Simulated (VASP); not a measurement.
Here is the system:

```yaml
crystal:
  lattice:
    - [0.00000, 3.21736, 3.21736]
    - [3.21736, 0.00000, 3.21736]
    - [3.21736, 3.21736, 0.00000]
  atoms:
    - { symbol: Mg, position: [0.25000, 0.25000, 0.25000] }
    - { symbol: Mg, position: [0.75000, 0.75000, 0.75000] }
    - { symbol: Si, position: [0.00000, 0.00000, 0.00000] }
```

Level of theory: MS2 meta-GGA, VASP's PBE PAW potentials (set 64) (plane waves; VASP). Run with 520 eV cut-off, 6×6×6 Γ-centred mesh, Gaussian smearing of 0.050 eV, potentials Mg Si.

Problem. What does the run give for the energy per atom (σ→0), pressure, band gap (on the k-mesh) with the smallest direct gap where there is one?

Solution. 
```yaml
band gap (on the k-mesh): 0.52 eV
smallest direct gap (on the k-mesh): 2.31 eV
energy per atom (σ→0): -6.756 eV/atom
pressure: -3.11 GPa
```

The absolute energy has meaning only against runs of the same code, potentials and settings.

The compound is Mg2Si in the antifluorite structure. This cell is one point of a volume scan, at 1.06 of the reference volume.
